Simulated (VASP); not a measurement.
# BHF₂: excitations by TDDFT

BHF₂, molecule in box, 4 atoms in the cell. PBE0, TDDFT by the Casida equation; PAW potentials F, B, H (PBE set).

Kernel: hybrid exchange, triplet.

## Input

INCAR.step1:
```
SYSTEM = BHF2
EDIFF = 1E-5
ENCUT = 400
ISMEAR = 0
LASPH = .True.
LCHARG = .False.
LWAVE = .True.
NBANDS = 49
PREC = Accurate
SIGMA = 0.02
```

INCAR.step2:
```
SYSTEM = BHF2
AEXX = 0.25
ALGO = Normal
CSHIFT = 0.1
EDIFF = 1E-7
ENCUT = 400
GGA = PE
HFRCUT = -1
ISMEAR = 0
ISTART = 1
LASPH = .True.
LCHARG = .False.
LHFCALC = .True.
LOPTICS = .True.
LWAVE = .True.
NBANDS = 49
NEDOS = 2000
PREC = Accurate
PRECFOCK = Fast
SIGMA = 0.02
```

INCAR.step3:
```
SYSTEM = BHF2
AEXX = 0.25
ALGO = TDHF
ANTIRES = 0
CSHIFT = 0.15
EDIFF = 1E-7
ENCUT = 400
ENCUTGW = 150
GGA = PE
HFRCUT = -1
IBSE = 2
ISMEAR = 0
ISTART = 1
LADDER = .True.
LASPH = .True.
LCHARG = .False.
LFXC = .True.
LHARTREE = .True.
LHFCALC = .True.
LTRIPLET = .True.
LWAVE = .False.
NBANDS = 52
NBANDSO = 9
NBANDSV = 36
NBSEEIG = 6
NOMEGA = 1000
OMEGAMAX = 25
PREC = Accurate
PRECFOCK = Fast
SIGMA = 0.02
```

KPOINTS:
```
k-points
0
Gamma
  1 1 1
```

POSCAR:
```
BHF2
1.0
   11.2000000000      0.0000000000      0.0000000000
    0.0000000000     11.2000000000      0.0000000000
    0.0000000000      0.0000000000     11.2000000000
F B H
2 1 1
Direct
    0.6030624982      0.5407946467      0.4676875000
    0.4021964268      0.5472053583      0.4608125000
    0.4998303554      0.4972321422      0.5022500009
    0.4949107196      0.4147678529      0.5692499991
```

Commands (each step's output is kept before the next begins):
```
cat potpaw_PBE.64/F/POTCAR potpaw_PBE.64/B/POTCAR potpaw_PBE.64/H/POTCAR > POTCAR
cp INCAR.step1 INCAR
mpirun -np 4 vasp_gam > vasp.out
cp INCAR.step2 INCAR
mpirun -np 4 vasp_gam > vasp.out
cp INCAR.step3 INCAR
mpirun -np 4 vasp_gam > vasp.out
```

## Result

- First excitation (eV): 8.02
- Binding of the first excitation (eV): 2.391

Lowest excitations:

| Energy (eV) |
|---|
| 8.016 |
| 9.648 |
| 9.680 |
| 10.028 |
| 10.392 |
| 10.611 |
| 11.040 |
| 11.078 |

Make-up of the lowest excitation on this mesh:

| k point | From band | To band | Share |
|---|---|---|---|
| 0.000 0.000 0.000 | 9 | 10 | 0.97 |
| 0.000 0.000 0.000 | 9 | 17 | 0.02 |
| 0.000 0.000 0.000 | 9 | 28 | 0.00 |
| 0.000 0.000 0.000 | 5 | 10 | 0.00 |
| 0.000 0.000 0.000 | 9 | 24 | 0.00 |
| 0.000 0.000 0.000 | 9 | 25 | 0.00 |

The lowest pair of one-particle levels lies at 10.407 eV and the first excitation at 8.016 eV, 2.391 eV lower.

Half of the first excitation's weight sits on 1 of 252 pairs.

Limits: The strengths that the program prints for triplets aren't physical; they are zero without spin-orbit coupling.

VASP 6.6.1 took 149 s on 4 cores (Intel Xeon Platinum 8259CL @ 2.50GHz (Skylake/Cascade Lake)), a shared host.
